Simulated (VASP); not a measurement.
Consider the following.

```
CELL_PARAMETERS angstrom
      1.66258    -4.84273     0.00000
      1.66258     4.84273     0.00000
      0.00000     0.00000     3.77160
ATOMIC_POSITIONS crystal
  P  0.11265 0.88735 0.94312
  P  0.38735 0.61265 0.44312
  P  0.61265 0.38735 0.55688
  P  0.88735 0.11265 0.05688
```

The numbers are results of PBE GGA, VASP's PBE PAW potentials (set 64) (plane waves; VASP), not measurements. Numerical set-up: 500 eV cut-off, 10×10×8 Γ-centred mesh, first-order Methfessel-Paxton smearing of 0.10 eV, potentials P.

Without a dispersion term in the relaxation, distances and binding between the weakly bound layers, chains or molecules are unreliable, and so is what depends on them.

The ions, cell shape and volume at an external pressure of 10.0 GPa are relaxed. What does this cell relax into?

```
CELL_PARAMETERS angstrom
      1.66789    -4.85952     0.00000
      1.66789     4.85952     0.00000
      0.00000     0.00000     3.77974
ATOMIC_POSITIONS crystal
  P  0.11260 0.88740 0.94436
  P  0.38740 0.61260 0.44436
  P  0.61260 0.38740 0.55564
  P  0.88740 0.11260 0.05564
```
Space group Cmce (64), at a tolerance of 0.03 Å.

How do energy and volume change from the first to the last step?

The energy (σ→0) changes by -9.3 meV/atom and the volume by +0.9 %, in 4 ionic steps.

The compound is P in the black structure. This run relaxes it under an external pressure of 10 GPa. Symmetry was kept, so distortions that lower it aren't found.
